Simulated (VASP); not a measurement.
VASP ran on this input.

File POSCAR:
```
Cu3Au
7.6305430
  0.5000000199   0.0000000000   0.0000000000
  0.0000000000   0.5000000199   0.0000000000
  0.0000000000   0.0000000000   0.4950495246
Cu Au
3 1
Cartesian
  0.0000000000   0.2500000099   0.2475247623
  0.2500000099   0.0000000000   0.2475247623
  0.2500000099   0.2500000099   0.0000000000
  0.0000000000   0.0000000000   0.0000000000
```

**KPOINTS**
```
Automatic mesh
0
Gamma
8 8 8
0 0 0
```

### INCAR
```
ENCUT = 480
SYSTEM = Cu3Au
EDIFF = 1E-7   # SCF stop (eV)
LCHARG = .FALSE.
SIGMA = 0.1
ISMEAR = 1
PREC = Accurate
LREAL = .FALSE.   # projection in real space or not
LMAXMIX = 6   # l cut-off of mixed one-centre charges
GGA = PE   # PBE
ISIF = 2   # forces and stress, cell fixed
NELM = 100   # most electronic steps
ALGO = Normal   # blocked Davidson
LASPH = .TRUE.   # aspherical one-centre terms
LWAVE = .FALSE.
```

POTCAR, in this order: Cu Au (PBE.64 set). Program: vasp_std.

Question: Write an equivalent input for Quantum ESPRESSO's pw.x.

Answer: One equivalent input (not run):
```
&CONTROL
  calculation = 'scf'
  pseudo_dir = './pseudo'
  outdir = './out'
  tprnfor = .true.
  tstress = .true.
/
&SYSTEM
  ibrav = 0
  nat = 4
  ntyp = 2
  ecutwfc = 92
  occupations = 'smearing'
  smearing = 'methfessel-paxton'
  degauss = 0.00735
  input_dft = 'pbe'
/
&ELECTRONS
  conv_thr = 7.3e-09
  electron_maxstep = 100
/
ATOMIC_SPECIES
  Cu 63.546 Cu.upf
  Au 196.967 Au.upf
CELL_PARAMETERS angstrom
     3.8152717    0.0000000    0.0000000
     0.0000000    3.8152717    0.0000000
     0.0000000    0.0000000    3.7774967
ATOMIC_POSITIONS crystal
  Cu   0.0000000  0.5000000  0.5000000
  Cu   0.5000000  0.0000000  0.5000000
  Cu   0.5000000  0.5000000  0.0000000
  Au   0.0000000  0.0000000  0.0000000
K_POINTS automatic
  8 8 8 0 0 0
```
Limits of the translation: the potentials are each code's own (VASP's PAW set, PseudoDojo norm-conserving files in pw.x), so ENCUT and ecutwfc are chosen apart and not converted; conv_thr bounds pw.x's estimated SCF error, while EDIFF bounds the energy change between steps.

The compound is Cu3Au in the L1_2 structure. This cell was strained or had an atom moved on purpose.
